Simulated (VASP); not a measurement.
All values below come from modified Becke-Johnson potential (mBJ), VASP's PBE PAW potentials (set 64) (plane waves; VASP 6.6.1).

The input files of a VASP run:

KPOINTS:
```
Automatic mesh
0
Gamma
4 4 4
0 0 0
```

**INCAR**
```
ALGO = Normal
EDIFF = 1E-6
ENCUT = 400
ISIF = 0
ISMEAR = 0
LASPH = .TRUE.
LCHARG = .FALSE.
LMAXMIX = 4
LMIXTAU = .TRUE.
LREAL = Auto
LWAVE = .FALSE.
METAGGA = MBJ
NELM = 200
PREC = Accurate
SIGMA = 0.05
SYSTEM = Ga2In6P8
```

File POSCAR:
```
Ga2In6P8
8.2703580
 -0.0001282665   0.7076276616   0.7065855723
  0.7064573058   0.0000000000   0.7064573058
  0.7065855723   0.7076276616  -0.0001282665
In P Ga
6 8 2
Cartesian
  0.7064573058   1.4146275272   0.7064573058
  1.0599769262   1.0616450353   1.4126236441
  1.0596859587   1.4146275272   1.0596859587
  0.7067482733   1.0616450353   1.0593949912
  1.4126236441   1.0616450353   1.0599769262
  1.0593949912   1.0616450353   0.7067482733
  0.1766143265   0.1766658609   0.1766143265
  0.5223860551   0.5383748390   0.1840712508
  0.5298429794   0.1766658609   0.5298429794
  0.8756147080   0.5383748390   0.5372999037
  0.1840712508   0.5383748390   0.5223860551
  0.5298429794   0.8703600973   0.5298429794
  0.5372999037   0.5383748390   0.8756147080
  0.8830716323   0.8703600973   0.8830716323
  0.3532286529   0.7069557210   0.3532286529
  0.7064573058   0.7069557210   0.7064573058
```

POTCAR, in this order: In_d P Ga_d (PBE.64 set). Program: vasp_std. Read from the step before: WAVECAR.

What VASP printed:

### OSZICAR
```
       N       E                     dE             d eps       ncg     rms          rms(c)
DAV:   1     0.210904231622E+04    0.21090E+04   -0.81175E+00  4246   0.186E+01    0.432E+00
DAV:   2     0.210740045127E+04   -0.16419E+01   -0.14054E+01  3096   0.164E+01    0.905E+00
DAV:   3     0.210806384964E+04    0.66340E+00   -0.69554E-01  3752   0.370E+00    0.825E+00
DAV:   4     0.210807003652E+04    0.61869E-02   -0.35938E-02  4912   0.636E-01    0.858E+00
DAV:   5     0.210807352845E+04    0.34919E-02   -0.15262E-03  4472   0.124E-01    0.853E+00
DAV:   6     0.210818917481E+04    0.11565E+00   -0.11814E-03  3510   0.117E-01    0.831E+00
DAV:   7     0.211619984266E+04    0.80107E+01   -0.18459E+00  3344   0.607E+00    0.240E+01
DAV:   8     0.211615265664E+04   -0.47186E-01   -0.27099E-01  3504   0.271E+00    0.209E+01
DAV:   9     0.211645703183E+04    0.30438E+00   -0.37462E-02  3350   0.574E-01    0.206E+01
DAV:  10     0.211699459021E+04    0.53756E+00   -0.52056E-02  3610   0.786E-01    0.145E+01
DAV:  11     0.211644326133E+04   -0.55133E+00   -0.10544E-01  3404   0.117E+00    0.874E+00
DAV:  12     0.211591036055E+04   -0.53290E+00   -0.32831E-02  3844   0.558E-01    0.574E+00
DAV:  13     0.211544285718E+04   -0.46750E+00   -0.72827E-03  3778   0.350E-01    0.361E+00
DAV:  14     0.211487093639E+04   -0.57192E+00   -0.16673E-02  3454   0.531E-01    0.735E-01
DAV:  15     0.211471008093E+04   -0.16086E+00   -0.67820E-03  3800   0.269E-01    0.202E+00
DAV:  16     0.211474166321E+04    0.31582E-01   -0.11910E-03  3572   0.140E-01    0.150E+00
DAV:  17     0.211485212837E+04    0.11047E+00   -0.35554E-03  3548   0.194E-01    0.370E-01
DAV:  18     0.211488246740E+04    0.30339E-01   -0.79293E-04  3320   0.100E-01    0.740E-01
DAV:  19     0.211486372229E+04   -0.18745E-01   -0.22948E-04  3688   0.561E-02    0.921E-01
DAV:  20     0.211486368664E+04   -0.35655E-04   -0.22260E-05  3456   0.161E-02    0.890E-01
DAV:  21     0.211487318776E+04    0.95011E-02   -0.17014E-05  3500   0.184E-02    0.784E-01
DAV:  22     0.211490504276E+04    0.31855E-01   -0.39828E-05  3672   0.432E-02    0.604E-01
DAV:  23     0.211490607089E+04    0.10281E-02   -0.41971E-05  2814   0.243E-02    0.524E-01
DAV:  24     0.211491152679E+04    0.54559E-02   -0.12141E-05  3394   0.143E-02    0.416E-01
DAV:  25     0.211491698537E+04    0.54586E-02   -0.66664E-06  2902   0.104E-02    0.372E-01
DAV:  26     0.211493933491E+04    0.22350E-01   -0.32012E-05  3812   0.362E-02    0.120E-01
DAV:  27     0.211494881006E+04    0.94751E-02   -0.12961E-05  3080   0.146E-02    0.467E-02
DAV:  28     0.211495226342E+04    0.34534E-02   -0.29766E-06  2698   0.735E-03    0.288E-02
DAV:  29     0.211495606463E+04    0.38012E-02   -0.88381E-07  1782   0.402E-03    0.228E-02
DAV:  30     0.211495948516E+04    0.34205E-02   -0.10790E-06  1764   0.397E-03    0.140E-02
DAV:  31     0.211496265395E+04    0.31688E-02   -0.58617E-07  1764   0.397E-03    0.835E-03
DAV:  32     0.211496315687E+04    0.50291E-03   -0.54840E-07  1764   0.333E-03    0.386E-03
DAV:  33     0.211496334132E+04    0.18445E-03   -0.21460E-07  1764   0.258E-03    0.341E-03
DAV:  34     0.211496394416E+04    0.60284E-03   -0.10121E-07  1764   0.157E-03    0.286E-03
DAV:  35     0.211496389684E+04   -0.47317E-04   -0.76697E-08  1764   0.152E-03    0.250E-03
DAV:  36     0.211496421225E+04    0.31541E-03   -0.55698E-08  1764   0.106E-03    0.113E-03
DAV:  37     0.211496453501E+04    0.32276E-03   -0.42391E-08  1764   0.103E-03    0.104E-03
DAV:  38     0.211496464423E+04    0.10922E-03   -0.31787E-08  1764   0.797E-04    0.685E-04
DAV:  39     0.211496468582E+04    0.41587E-04   -0.21139E-08  1758   0.715E-04    0.631E-04
DAV:  40     0.211496462542E+04   -0.60397E-04   -0.15467E-08  1764   0.539E-04    0.446E-04
DAV:  41     0.211496462074E+04   -0.46848E-05   -0.11346E-08  1746   0.492E-04    0.566E-04
DAV:  42     0.211496465074E+04    0.30009E-04   -0.87589E-09  1746   0.377E-04    0.567E-04
DAV:  43     0.211496466008E+04    0.93387E-05   -0.67589E-09  1746   0.381E-04    0.539E-04
DAV:  44     0.211496468234E+04    0.22260E-04   -0.55966E-09  1740   0.287E-04    0.446E-04
DAV:  45     0.211496464338E+04   -0.38966E-04   -0.40243E-09  1716   0.299E-04    0.151E-04
DAV:  46     0.211496465641E+04    0.13029E-04   -0.30972E-09  1710   0.209E-04    0.148E-04
DAV:  47     0.211496465178E+04   -0.46307E-05   -0.24375E-09  1704   0.218E-04    0.140E-04
DAV:  48     0.211496465641E+04    0.46299E-05   -0.19371E-09  1710   0.159E-04    0.221E-04
DAV:  49     0.211496465510E+04   -0.13104E-05   -0.16815E-09  1704   0.168E-04    0.471E-04
DAV:  50     0.211496465488E+04   -0.21749E-06   -0.13632E-09  1710   0.129E-04
   1 F= 0.21149647E+04 E0= 0.21149647E+04  d E =-.503468E-13
```

**OUTCAR**
```
------------------------ aborting loop because EDIFF is reached ----------------------------------------
  volume of cell :      399.70
      direct lattice vectors                 reciprocal lattice vectors
    -0.001060810  5.852334092  5.843715640    -0.085546471  0.085435997  0.085546471
     5.842654831  0.000000000  5.842654831     0.085577535 -0.085435997  0.085577535
     5.843715640  5.852334092 -0.001060810     0.085546471  0.085435997 -0.085546471
 POSITION                                       TOTAL-FORCE (eV/Angst)
 -----------------------------------------------------------------------------------
      5.84265     11.69948      5.84265         0.000000      0.331977      0.000000
      8.76639      8.78018     11.68290        -0.248226      0.039785      0.248226
      8.76398     11.69948      8.76398         0.000000      0.331977      0.000000
      5.84506      8.78018      8.76158        -0.248226      0.039785      0.248226
     11.68290      8.78018      8.76639         0.248226      0.039785     -0.248226
      8.76158      8.78018      5.84506         0.248226      0.039785     -0.248226
      1.46066      1.46109      1.46066         0.000000      0.079357      0.000000
      4.32032      4.45255      1.52234         0.016638      0.002441     -0.016638
      4.38199      1.46109      4.38199         0.000000      0.079357      0.000000
      7.24165      4.45255      4.44366         0.016638      0.002441     -0.016638
      1.52234      4.45255      4.32032        -0.016638      0.002441      0.016638
      4.38199      7.19819      4.38199         0.000000      0.152768      0.000000
      4.44366      4.45255      7.24165        -0.016638      0.002441      0.016638
      7.30332      7.19819      7.30332         0.000000      0.152768      0.000000
      2.92133      5.84678      2.92133        -0.000000     -0.648552     -0.000000
      5.84265      5.84678      5.84265        -0.000000     -0.648552     -0.000000
 -----------------------------------------------------------------------------------
    total drift:                                0.000917     -0.794634      0.000916
  FREE ENERGIE OF THE ION-ELECTRON SYSTEM (eV)
  ---------------------------------------------------
  free  energy   TOTEN  =      2114.9646548776 eV

  energy  without entropy=     2114.9646548776  energy(sigma->0) =     2114.96465488

     CMBJ =    1.0000

     CMBJA=   -0.0120

     CMBJB=    1.0230

     CMBJE=    0.5000

    CMBJ =    1.2187
```
(Selected blocks of OUTCAR.)

File OUTCAR:
```
 val. band max:        4.5736392426   @ k =   0.0000   0.0000   0.0000

 cond. band min:       5.9726645506   @ k =   0.0000   0.0000   0.0000


 Fermi energy:         4.8128737287

 k-point     1 :       0.0000    0.0000    0.0000
  band No.  band energies     occupation
      1     -10.2426      2.00000
      2     -10.2422      2.00000
      3     -10.2372      2.00000
      4     -10.2344      2.00000
      5     -10.2072      2.00000
      6     -10.1922      2.00000
      7     -10.1187      2.00000
      8     -10.1129      2.00000
      9     -10.1066      2.00000
     10     -10.0997      2.00000
     11     -10.0210      2.00000
     12     -10.0169      2.00000
     13      -9.9568      2.00000
     14      -9.9424      2.00000
     15      -9.9180      2.00000
     16      -9.9099      2.00000
     17      -9.8730      2.00000
     18      -9.8632      2.00000
     19      -9.8614      2.00000
     20      -9.8441      2.00000
     21      -9.8423      2.00000
     22      -9.8368      2.00000
     23      -9.8143      2.00000
     24      -9.7974      2.00000
     25      -9.7905      2.00000
     26      -9.7876      2.00000
     27      -9.7851      2.00000
     28      -9.7814      2.00000
     29      -9.7541      2.00000
     30      -9.7299      2.00000
     31      -9.7185      2.00000
     32      -9.7169      2.00000
     33      -9.7126      2.00000
     34      -9.7056      2.00000
     35      -9.6978      2.00000
     36      -9.6958      2.00000
     37      -9.6845      2.00000
     38      -9.6642      2.00000
     39      -9.6533      2.00000
     40      -9.6452      2.00000
     41      -6.7162      2.00000
     42      -5.1659      2.00000
     43      -5.1301      2.00000
     44      -5.0995      2.00000
     45      -5.0988      2.00000
     46      -4.4924      2.00000
     47      -4.4796      2.00000
     48      -4.4588      2.00000
     49      -1.3130      2.00000
     50      -1.1135      2.00000
     51      -0.7286      2.00000
...
```

mBJ is a potential without an energy functional, so only the levels count. Unless said otherwise, spin-orbit coupling is left out, though it shifts the bands of the heavy elements here.

The cell's shape comes from a PBE relaxation.
